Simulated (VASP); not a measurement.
Enthalpies of CaSe started in several structure types, each of which keeps its space group, in meV/atom over the rock salt form. Method: PBEsol GGA, VASP's PBE PAW potentials (set 64) (plane waves; VASP).

| P (GPa) | CsCl type | rock salt | zinc blende |
|---|---|---|---|
| 0 | 319 | 0 | 323 |
| 5 | 257 | 0 | 578 |
| 10 | 203 | 0 | 791 |
| 20 | 106 | 0 | 1150 |
| 30 | 17 | 0 | 1453 |
| 45 | -103 | 0 | 1842 |

Task: Which of these forms is stable at each pressure?

Result: The rock salt form is lowest at zero pressure; CsCl type takes over from rock salt near 32 GPa (by linear interpolation, static lattice, among these forms alone).

Structures that changed their space group on the way, and pressures that one of them lacks, are left out.
